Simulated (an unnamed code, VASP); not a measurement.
# Cross-check of SnS2 between VASP and the unnamed code

Aim: how closely do two programs agree when they are given the same cell, functional and k mesh? The cell is taken from a series of runs on this material, whose earlier steps may have relaxed, scaled, displaced or heated it; both programs get it as it stands.

Main program and level: unnamed code; plane waves, with VASP 6.6.1 beside it; HSE06.

## (1) The starting structure

The cell holds 3 atoms: 1 Sn and 2 S. Its edges and angles: a = 3.705 Å, b = 3.677 Å, c = 29.100 Å, α = 90.0°, β = 90.0°, γ = 120.2°. Vacuum lies along c.

## (2) VASP: single point, HSE06

A single point takes one fixed geometry, so differences don't come from the geometry; what else differs is listed under the comparison.

Lines of VASP's logs that name or quote its potential files are left out.

The run reads the wave functions of an earlier VASP run, which isn't shown here.

Contents of INCAR:

```
SYSTEM = SnS2
PREC = Accurate
ENCUT = 400
EDIFF = 1E-06
NELM = 100
ISMEAR = 0
SIGMA = 0.01
LREAL = .FALSE.
ALGO = Normal
LHFCALC = .TRUE.
AEXX = 0.25
GGA = PE
HFSCREEN = 0.208
LASPH = .TRUE.
NBANDS = 19
PRECFOCK = Fast
LORBIT = 11
LWAVE = .FALSE.
LCHARG = .FALSE.
KPAR = 4
NCORE = 2
ISIF = 2
LDIPOL = .TRUE.
IDIPOL = 3
DIPOL = 0.5 0.5 0.5
LVHAR = .TRUE.
```

Contents of POSCAR:

```
SnS2
1.0
    3.7046512483      0.0000000000      0.0000000000
   -1.8523256242      3.1762388722      0.0000000000
    0.0000000000      0.0000000000     29.1000000000
Sn S
1 2
Direct
    0.0000000000      0.0000000000      0.5000000000
    0.3333871098      0.6667742196      0.5509672109
    0.6666128902      0.3332257804      0.4490327891
```

Contents of KPOINTS:

```
Automatic mesh
0
Gamma
6 6 1
0 0 0
```

PAW data sets: Sn_d and S (PBE family, release 64).

On the command line:

```sh
$ mpirun -np 8 vasp_std
```

Numbers of over 12 decimals in the logs are rounded to 6 here.

Output:

```text
[banner, memory and clock lines left out]
running    8 mpi-ranks, on    1 nodes
 distrk:  each k-point on    2 cores,    4 groups
 distr:  one band on    2 cores,    1 groups

 POSCAR found type information on POSCAR SnS
 POSCAR found :  2 types and       3 ions
 LDA part: xc-table for (Slater+PW92), standard interpolation
 found WAVECAR, reading the header
 POSCAR, INCAR and KPOINTS ok, starting setup
 FFT: planning ... GRIDC
 FFT: planning ... GRID_SOFT
 FFT: planning ... GRID
 reading WAVECAR
 the WAVECAR file was read successfully
 initial charge from wavefunction
 entering main loop
       N       E                     dE             d eps       ncg     rms          rms(c)
DAV:   1    -0.161816440884E+02   -0.16182E+02   -0.50745E-01   646   0.596E+00    0.154E+00
DAV:   2    -0.161906493663E+02   -0.90053E-02   -0.39955E-02   571   0.115E+00    0.102E+00
DAV:   3    -0.161897027291E+02    0.94664E-03   -0.31620E-03   736   0.390E-01    0.652E-01
DAV:   4    -0.161894324889E+02    0.27024E-03   -0.45278E-04   685   0.153E-01    0.377E-01
DAV:   5    -0.161893460691E+02    0.86420E-04   -0.77953E-05   627   0.756E-02    0.213E-01
DAV:   6    -0.161893182724E+02    0.27797E-04   -0.27359E-05   597   0.436E-02    0.116E-01
DAV:   7    -0.161893133551E+02    0.49173E-05   -0.96809E-06   711   0.229E-02    0.663E-02
DAV:   8    -0.161893146610E+02   -0.13059E-05   -0.22164E-06   594   0.116E-02    0.394E-02
DAV:   9    -0.161893174528E+02   -0.27918E-05   -0.99723E-07   540   0.810E-03    0.230E-02
DAV:  10    -0.161893205735E+02   -0.31207E-05   -0.43637E-07   586   0.528E-03    0.135E-02
DAV:  11    -0.161893232227E+02   -0.26492E-05   -0.23306E-07   548   0.376E-03    0.792E-03
DAV:  12    -0.161893256369E+02   -0.24142E-05   -0.14501E-07   570   0.288E-03    0.472E-03
DAV:  13    -0.161893275272E+02   -0.18903E-05   -0.90401E-08   548   0.213E-03    0.290E-03
DAV:  14    -0.161893292447E+02   -0.17175E-05   -0.64794E-08   551   0.165E-03    0.189E-03
DAV:  15    -0.161893305378E+02   -0.12932E-05   -0.42610E-08   532   0.125E-03    0.130E-03
DAV:  16    -0.161893317185E+02   -0.11806E-05   -0.33554E-08   524   0.980E-04    0.951E-04
DAV:  17    -0.161893326069E+02   -0.88843E-06   -0.23356E-08   500   0.754E-04
   1 F= -.16189333E+02 E0= -.16189333E+02  d E =-.231505E-16
```

Parts of OUTCAR (step 2):

```text
ion  position               nearest neighbor table
   1  0.000  0.000  0.500-   2 2.59   3 2.59   3 2.60   2 2.60   2 2.60   3 2.60
   2  0.333  0.667  0.551-   1 2.59   1 2.60   1 2.60
   3  0.667  0.333  0.449-   1 2.59   1 2.60   1 2.60

  LATTYP: Found a base centered orthorhombic cell.
 ALAT       =     3.7046512483
 B/A-ratio  =     1.7147302995
 C/A-ratio  =     7.8549904025

 Subroutine GETGRP returns: Found  4 space group operations
 (whereof  4 operations were pure point group operations)

The static configuration has the point symmetry C_2h.

 Found     13 irreducible k-points:

   k-points           NKPTS =     13   k-points in BZ     NKDIM =     36   number of bands    NBANDS=     19

   dimension x,y,z NGX =    24 NGY =   24 NGZ =  192
   dimension x,y,z NGXF=    48 NGYF=   48 NGZF=  384

   ENCUT  =  400.0 eV  29.40 Ry    5.42 a.u.   6.04  6.00 47.45*2*pi/ulx,y,z

   NELECT =      26.0000    total number of electrons

 k-points in reciprocal lattice and weights: Automatic mesh
   0.00000000  0.00000000  0.00000000       0.028
   0.16666667  0.00000000  0.00000000       0.111
   0.33333333  0.00000000  0.00000000       0.111
   0.50000000  0.00000000  0.00000000       0.056
   0.00000000  0.16666667  0.00000000       0.056
   0.16666667  0.16666667  0.00000000       0.111
   0.33333333  0.16666667  0.00000000       0.111
   0.50000000  0.16666667  0.00000000       0.111
  -0.33333333  0.16666667  0.00000000       0.056
   0.00000000  0.33333333  0.00000000       0.056
   0.16666667  0.33333333  0.00000000       0.111
   0.33333333  0.33333333  0.00000000       0.056
   0.00000000  0.50000000  0.00000000       0.028

  exchange ACFDT corr.  =         0.00000000  see jH, gK, PRB 81, 115126

 dipolmoment           0.000000      0.000000      0.000000 electrons x Angstroem

 average (electrostatic) potential at core
       1-105.0014       2 -91.2831       3 -91.2831

 E-fermi :  -5.0812

 k-point     1 :       0.0000    0.0000    0.0000
  band No.  band energies     occupation
    ...
      9      -6.1010      2.00000
     10      -5.6948      2.00000
     11      -5.6522      2.00000
     12      -5.2754      2.00000
     13      -5.2259      2.00000
     14      -1.8750      0.00000
     15      -0.4051      0.00000
     16       1.2865      0.00000
     17       1.4051      0.00000
     18       2.0368      0.00000
    ...

 k-point     2 :       0.1667    0.0000    0.0000
  band No.  band energies     occupation
    ...
      9      -7.4040      2.00000
     10      -6.3493      2.00000
     11      -6.2853      2.00000
     12      -5.9524      2.00000
     13      -5.1368      2.00000
     14      -1.3222      0.00000
     15       0.5111      0.00000
     16       1.4702      0.00000
     17       1.9960      0.00000
     18       2.3167      0.00000
    ...

 k-point     3 :       0.3333    0.0000    0.0000
  band No.  band energies     occupation
    ...
      9      -9.1238      2.00000
     10      -7.3464      2.00000
     11      -7.1802      2.00000
     12      -5.7561      2.00000
     13      -5.2958      2.00000
     14      -2.2141      0.00000
     15       0.8108      0.00000
     16       2.0707      0.00000
     17       2.6324      0.00000
     18       3.0443      0.00000
    ...

  Total       -1.3637454     -0.9560092     -1.5005243      0.0000000     -0.0202224      0.0000000
  in kB       -6.3810244     -4.4732089     -7.0210188      0.0000000     -0.0946215      0.0000000
  external PRESSURE =      -5.9584174 kB  Pullay stress =       0.0000000 kB

  energy-cutoff  :      400.00
  volume of cell :      342.42
      direct lattice vectors                 reciprocal lattice vectors
     3.704651248  0.000000000  0.000000000     0.269930942  0.157418891  0.000000000
    -1.852325624  3.176238872  0.000000000     0.000000000  0.314837781  0.000000000
     0.000000000  0.000000000 29.100000000     0.000000000  0.000000000  0.034364261

 POSITION                                       TOTAL-FORCE (eV/Angst)
 -----------------------------------------------------------------------------------
      0.00000      0.00000     14.55000         0.000000      0.000000      0.000000
     -0.00000      2.11783     16.03315         0.000000     -0.006799     -0.493457
      1.85233      1.05840     13.06685        -0.000000      0.006799      0.493457
 -----------------------------------------------------------------------------------
    total drift:                                0.000002     -0.000001      0.000001

  FREE ENERGIE OF THE ION-ELECTRON SYSTEM (eV)
  ---------------------------------------------------
  free  energy   TOTEN  =       -16.1893326069 eV

  energy  without entropy=      -16.1893326069  energy(sigma->0) =      -16.18933261

 vacuum level on the upper side and lower side of the slab         2.241         2.241

 total charge
# of ion       s       p       d       tot
------------------------------------------
    1        0.998   1.024  10.145  12.167
    2        1.357   2.342   0.000   3.699
    3        1.357   2.342   0.000   3.699
--------------------------------------------------
tot          3.712   5.708  10.145  19.565

[... 3 further parts left out ...]
```

The gap is read on the k-mesh alone, so it is an upper bound where the band edges lie off the mesh. The k-mesh is coarse for exact exchange; levels may shift by about 0.1 eV on a finer one. The PAW data sets were made with PBE, which is usual practice but a small mismatch for other functionals.

## (3) the unnamed code: single point, HSE06

The unnamed code runs on its PAW soft_1 files.

The same cell, functional and mesh now go to the unnamed code, which takes its cutoff from its data sets.

Contents of input.yaml:

```yaml
crystal:
  lattice:
    - [3.7046512483, 0.0, 0.0]
    - [-1.8523256242, 3.1762388722, 0.0]
    - [0.0, 0.0, 29.1]
  atoms:
    - { symbol: Sn, position: [0.0, 0.0, 0.5] }
    - { symbol: S, position: [0.3333871098, 0.6667742196, 0.5509672109] }
    - { symbol: S, position: [0.6666128902, 0.3332257804, 0.4490327891] }
  periodic: [true, true, false]
kpoints:
  mp_grid: { grid: [6, 6, 1] }
  band_path:
    path:
      - [0.0, 0.0, 0.0]
      - [0.5, 0.0, 0.0]
      - [0.3333333333, 0.3333333333, 0.0]
      - [0.15, 0.0, 0.0]
    npoints: 1
hamiltonian:
  xc: hse06
  pseudopotentials: { kind: paw, paw: { folder: soft_1 } }
scf:
  occupations: { method: fixed }
  n_extra_bands: 5
output:
  eigenvalues: true
  write_density: true
  write_potential: true
  elf: true
  volumetric_format: npy
```

On the command line:

```sh
$ dft run input.yaml --threads 8 --pin off --max-ram 17510MiB --backend cpu --events-out ev --progress --plain --runs-dir out
```

Output:

```text
scf.n_extra_bands = 5 over 13 filled bands (N_el = 26.0): the run solves 18 bands
Engine: dft, aarch64-unknown-linux-gnu
Pseudopotentials: kind: paw
Pseudopotential: Sn, paw, valence charge 14, recommended cutoff 420 eV (normal), soft_1/Sn.paw
Pseudopotential: S, paw, valence charge 6, recommended cutoff 420 eV (normal), soft_1/S.paw
Functional definition: HSE06
  parameter a = 0.25
  parameter omega = 0.11/bohr
  exchange = pbe_x - a*pbe_x_sr(omega) + a*exact_x_sr(omega)
  correlation = pbe_c
davidson cushion auto → on  (no smearing: the cushion is to keep the highest requested band from converging to the state above it; pin scf.eigensolver.cushion to override)
Crystal: 3 atoms, lattice volume = 342.416 Å³
Basis set: ecut = 420 eV, 6689 PW (Γ)
Bands: 18, of which v1, the nominal top of the filled ones, is band 13 counted from 1 (12 counted from 0)
Symmetry: 4 space group operations
Space group: C2/m (ITA 12), of the structure as read, at distance tolerance 7.0e-5 Å
k-points: 13 of 36
Non-local potential: Sn, projectors of the file, l = 0: 2, l = 1: 2, l = 2: 2, l = 3: 1
Non-local potential: S, projectors of the file, l = 0: 2, l = 1: 2, l = 2: 1
PAW form: soft (Blöchl's): semilocal exchange-correlation on the pseudo side does not see the compensation charge
PAW frozen core: Sn, regenerated for the run's functional, and the local potential with it (the file was generated under x = pbe(κ = 0.804, μ = 0.219515), c = pbe(β = 0.066725))
PAW frozen core: S, regenerated for the run's functional, and the local potential with it (the file was generated under x = pbe(κ = 0.804, μ = 0.219515), c = pbe(β = 0.066725))
PAW one-centre angular grid: Sn, 590 points (default); XC on 64 Gauss nodes
PAW one-centre angular grid: S, 110 points (default); XC on 64 Gauss nodes
Initial density: superposition of atomic densities (neutral atoms: chi_scale 0, normalization atom)
Initial wavefunctions: pseudopotential atomic-orbital guess
Functional: x = pbe(κ = 0.804, μ = 0.219515), c = pbe(β = 0.066725), warm-up for x = pbe(κ = 0.804, μ = 0.219515) + 0.25 (exact − pbe) at short range (hse, ω = 0.207870 Å⁻¹), c = pbe(β = 0.066725); HSE06 as pw.x's `hse` composes it (authors' and Libxc's form: `xc: wpbeh`)
iter 1 solved again at ethr=7.24e-3 eV; its pass at ethr=1.00e-1 eV (dr2=1.88e0 eV) is discarded
SCF iter   1: F=—  HF=-7830.047071 eV  |F-HF|=—  |Δ(HF+E_count)|=         —  Δρ=1.81e-2  dr2=1.81e0  ethr=7.24e-3  ⟨swp⟩=5.1  Hψ=1396  notcnv=0
preconditioner: auto → none  [insulator: Δε(μ)=1.985 eV  Ē_g=15.987 eV  n_scr=16 (ndim 8)  ℏωp=10.2 eV  f_vac=0.760]
SCF iter   2: F=—  HF=-7829.644746 eV  |F-HF|=—  |Δ(HF+E_count)|=   4.02e-1  Δρ=8.85e-3  dr2=4.58e-1  ethr=6.98e-3  ⟨swp⟩=4.1  Hψ=689  notcnv=0  defer=1
SCF iter   3: F=—  HF=-7829.551880 eV  |F-HF|=—  |Δ(HF+E_count)|=   9.29e-2  Δρ=4.30e-3  dr2=6.03e-2  ethr=1.76e-3  ⟨swp⟩=4.1  Hψ=661  notcnv=0  defer=1
SCF iter   4: F=—  HF=-7829.546320 eV  |F-HF|=—  |Δ(HF+E_count)|=   5.56e-3  Δρ=1.85e-3  dr2=6.97e-3  ethr=2.32e-4  ⟨swp⟩=3.3  Hψ=599  notcnv=0  defer=2
iter 5 solved again at ethr=7.04e-7 eV; its pass at ethr=2.68e-5 eV (dr2=1.83e-4 eV) is discarded
SCF iter   5: F=-7829.547024 eV  HF=-7829.547069 eV  |F-HF|=4.48e-5  |Δ(HF+E_count)|=   7.49e-4  Δρ=2.28e-4  dr2=1.85e-4  ethr=7.04e-7  ⟨swp⟩=5.5  Hψ=1451  notcnv=0  defer=5
SCF 1 stopped early in 5 iterations: F = -7829.547024 eV  dr2 = 1.85e-4
  greatest PAW one-centre occupation: 0.993 electrons in one spin orbital (limit 2), on the Sn atom at site 0 (counted from 0), in its partial waves of l = 2
Initial density: handed on by an earlier stage of this run
Initial wavefunctions: those handed on with the density
Functional: x = pbe(κ = 0.804, μ = 0.219515) + 0.25 (exact − pbe) at short range (hse, ω = 0.207870 Å⁻¹), c = pbe(β = 0.066725); HSE06 as pw.x's `hse` composes it (authors' and Libxc's form: `xc: wpbeh`)
Exchange kernel: α = 0.2500, screened, ω = 0.2079 Å⁻¹, Wigner–Seitz truncation, v(0) = 1046.4619 eV·Å³, q-mesh 6×6×1, nearest image of the exchange supercell L = 22.06 Å, pair-density grid 15×15×120, without the augmentation charges, whose exchange is taken in its separable form by FFT convolution over the k-point mesh (sized by the pseudopotential files, 24×24×200 at the most), smooth part of the exact exchange by density-matrix convolution
Frozen-core exchange: fock
SCF iter   1: F=—  HF=-7834.738248 eV  |F-HF|=—  |Δ(HF+E_count)|=         —  Δρ=2.41e-3  dr2=1.72e-2  ethr=7.12e-6  ⟨swp⟩=10.9  Hψ=1324  notcnv=0
preconditioner: auto → none  [insulator: Δε(μ)=2.295 eV  Ē_g=11.627 eV  n_scr=16 (ndim 8)  ℏωp=8.0 eV  f_vac=0.766]
SCF iter   2: F=—  HF=-7834.732975 eV  |F-HF|=—  |Δ(HF+E_count)|=   5.27e-3  Δρ=4.85e-4  dr2=1.91e-3  ethr=7.12e-6  ⟨swp⟩=4.5  Hψ=819  notcnv=0
SCF iter   3: F=—  HF=-7834.741828 eV  |F-HF|=—  |Δ(HF+E_count)|=   8.85e-3  Δρ=4.47e-4  dr2=4.28e-4  ethr=2.93e-6  ⟨swp⟩=4.5  Hψ=931  notcnv=0
SCF iter   4: F=—  HF=-7834.741675 eV  |F-HF|=—  |Δ(HF+E_count)|=   1.53e-4  Δρ=3.54e-5  dr2=2.02e-5  ethr=1.49e-6  ⟨swp⟩=3.0  Hψ=586  notcnv=0
SCF iter   5: F=-7834.741837 eV  HF=-7834.741839 eV  |F-HF|=1.88e-6  |Δ(HF+E_count)|=   1.64e-4  Δρ=4.84e-5  dr2=4.50e-6  ethr=8.55e-9  ⟨swp⟩=6.8  Hψ=1135  notcnv=0  defer=13
SCF 2 stopped early in 5 iterations: F = -7834.741837 eV  dr2 = 4.50e-6
  greatest PAW one-centre occupation: 0.994 electrons in one spin orbital (limit 2), on the Sn atom at site 0 (counted from 0), in its partial waves of l = 2
hybrid outer 1: dexx = +1.013e-2 eV, tail = 3.27e-5 eV
Exchange kernel: α = 0.2500, screened, ω = 0.2079 Å⁻¹, Wigner–Seitz truncation, v(0) = 1046.4619 eV·Å³, q-mesh 6×6×1, nearest image of the exchange supercell L = 22.06 Å, pair-density grid 15×15×120, without the augmentation charges, whose exchange is taken in its separable form by FFT convolution over the k-point mesh (sized by the pseudopotential files, 24×24×200 at the most), smooth part of the exact exchange by density-matrix convolution
Frozen-core exchange: fock
SCF iter   1: F=—  HF=-7834.741551 eV  |F-HF|=—  |Δ(HF+E_count)|=         —  Δρ=1.48e-5  dr2=8.58e-7  ethr=6.28e-7  ⟨swp⟩=3.2  Hψ=558  notcnv=0
preconditioner: auto → none  [insulator: Δε(μ)=2.317 eV  Ē_g=11.637 eV  n_scr=16 (ndim 8)  ℏωp=8.0 eV  f_vac=0.767]
SCF iter   2: F=—  HF=-7834.741552 eV  |F-HF|=—  |Δ(HF+E_count)|=   7.17e-7  Δρ=7.69e-6  dr2=2.48e-7  ethr=2.99e-9  ⟨swp⟩=5.4  Hψ=953  notcnv=0  defer=1
iter 3 solved again at ethr=6.38e-11 eV; its pass at ethr=8.77e-10 eV (dr2=1.66e-8 eV) is discarded
SCF iter   3: F=-7834.741552 eV  HF=-7834.741552 eV  |F-HF|=7.59e-10  |Δ(HF+E_count)|=   5.10e-8  Δρ=2.93e-6  dr2=1.86e-8  ethr=6.38e-11  ⟨swp⟩=3.9  Hψ=1141  notcnv=0  defer=2
SCF 3 converged in 3 iterations: F = -7834.741552 eV  dr2 = 1.86e-8
hybrid outer 2: dexx = +5.272e-7 eV, tail = 5.65e-8 eV, Δε = 1.37e-3 eV (about 8.50e-5 eV left of the loop's levels)
NSCF: frozen V_eff on 4 k-points
WARN: The output density's exchange-correlation potential varies sharply where the density is thin. Do not read a vacuum level from v_tot or v_xc, or from such a field of the output density. On a cell that repeats whose density bears no net charge and no dipole along the vacuum's axis use v_es (v_loc + v_h of the components); under efield.dipole_correction with no amplitude use v_es + v_field, which holds any externa [...]
hybrid SCF converged: 2 outer / 8 inner (+5 warm-up), last move |dexx| = 5.27e-7 eV, tail = 5.65e-8 eV
Stability not checked: this state was not tested for a lower state beside it, because the functional holds exact exchange (a hybrid, or Hartree-Fock), whose exchange loop this test does not read (fock_operator; see scf.lower_state_search)
Free energy (F): -7834.741552 eV
Frozen-core exchange: fock
Harris-Foulkes:  -7834.741552 eV  (|F-HF|=7.59e-10)
Internal energy: -7834.741552 eV  (E = F + TS)
E sigma→0 (E₀):  -7834.741552 eV
Fermi energy:    -7.407858 eV
--- Per-component energies (eV) ---
  E_band       = -502.469578
  E_kinetic    = 376.485697
  E_local      = -32329.883592  (includes V_loc(G=0)·N_el)
  E_nonlocal   = 210.960262
  E_hartree    = 15935.753973
  E_xc         = -242.537136
  E_vxc        = -195.874502  (∫ρ·V_xc dr)
  E_exx        = -58.954915  (= α·E_x^exact, valence–valence)
  E_paw        = -5594.718430  (= ΣΔE_a)
  E_vpaw       = -317.752199  (= ΣTr[D̂ρ^β])
  E_aug_tail   = 0.000301  (compensation charges beyond the density's cutoff)
  E_ewald      = 13868.080111
  E_core_change = 0.072179  (= ΣΔE_core)
  E_smearing   = -0.000000  (= −TS)
  E_closure    = 0.000000  (closes the sum)
  Σ components = -7834.741552   (vs F -7834.741552, Δ=-9.09e-13)
--- Band table (eV; the first three rows and the last of 13) ---
  k-point 0: bands = [... 9 lower, -7.9686, -7.9260, -7.5465, -7.4970, -4.1638, -2.6837, -0.9896, -0.8711, ... 1 higher]
  k-point 1: bands = [... 9 lower, -8.6785, -8.5322, -8.2321, -7.4486, -3.6129, -1.8338, -0.7152, -0.3546, ... 1 higher]
  k-point 2: bands = [... 9 lower, -9.5873, -9.5410, -8.0226, -7.6250, -4.5405, -1.5542, -0.1752, 0.2781, ... 1 higher]
  k-point 12: bands = [... 9 lower, -10.5844, -9.8117, -8.3090, -7.8277, -4.0954, -0.6075, -0.1795, 0.4934, ... 1 higher]
  the weakly bound empty levels are not read free of the cell's end (exact_exchange)
```

Wall time 34 s (8 threads of Arm Neoverse V2, shared host); peak memory 6.5 GiB.

## (4) Comparison

Known differences besides the potentials themselves: exact exchange at q = 0 is treated differently, which shows on coarse meshes; VASP keeps PBE cores, the unnamed code makes them for the functional; fixed occupations in the unnamed code, narrow Gaussian smearing in VASP; the unnamed code cuts the interaction across the vacuum, VASP repeats the sheet with a dipole correction (LDIPOL); the cutoff is 420 eV in the unnamed code and 400 eV in VASP; VASP takes a coarser grid for exact exchange (PRECFOCK = Fast). Total energies have different zeros and are not compared.

Both answers:

```csv
quantity,unnamed code,VASP,difference
gap on the k mesh (eV),2.317,2.312,+0.004
```

A gap on the mesh is an upper bound, since the band edges may lie between its points. Where the cell holds vacuum, a pressure given here is an average over it and none of the material.

## (5) Results

```json
{
 "difference in gap on the k mesh (single point, HSE06)": "0.0044 eV"
}
```

The difference in gap on the k mesh is 0.0044 eV (single point, HSE06), within the 0.08 eV picked in this series as the mark of a large difference. How closely two codes agree says nothing of how well the functional describes the real material.

[Lines on the potential files, build, host, timing and source positions are cut from VASP's logs without a mark.]

[Logs are printed without paths, hosts, clocks, repeated set-up lines and the standing remarks that a program may print on its own settings, such as how far it seeks lower states.]

[Hosts, paths, dates, database ids (printed as entryN), source tags and the programs' standing remarks are cut or masked in the printed files.]

[VASP runs that did not converge can be left out without a line of their own.]
